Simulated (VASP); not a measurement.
Data:

```yaml
crystal:
  lattice:
    - [1.99986, -3.46386, 0.00000]
    - [1.99986, 3.46386, 0.00000]
    - [0.00000, 0.00000, 5.46769]
  atoms:
    - { symbol: Mn, position: [0.00000, 0.00000, 0.50000], spin: 2.9 }
    - { symbol: Mn, position: [0.00000, 0.00000, 0.00000], spin: 2.9 }
    - { symbol: Sb, position: [0.33333, 0.66667, 0.25000], spin: -0.1 }
    - { symbol: Sb, position: [0.66667, 0.33333, 0.75000], spin: -0.1 }
```

All values below come from vdW-DF-cx, VASP's PBE PAW potentials (set 64) (plane waves; VASP). Run with 520 eV cut-off, 10×10×6 Γ-centred mesh, tetrahedra with Blöchl corrections, potentials Mn_pv Sb.

The cores are frozen, which limits the accuracy of field gradients.

Q: Give the principal components of the electric field gradient (V/Å²) and the asymmetry η at each nucleus.

A: 
```
atom    Vxx    Vyy    Vzz     η
----  -----  -----  -----  ----
Mn1    27.4   27.4  -54.8  0.00
Mn2    27.4   27.4  -54.8  0.00
Sb3   -29.5  -29.5   59.0  0.00
Sb4   -29.5  -29.5   59.0  0.00
```

The compound is MnSb in the NiAs type structure. It was relaxed first, which changed the volume by -11 %.
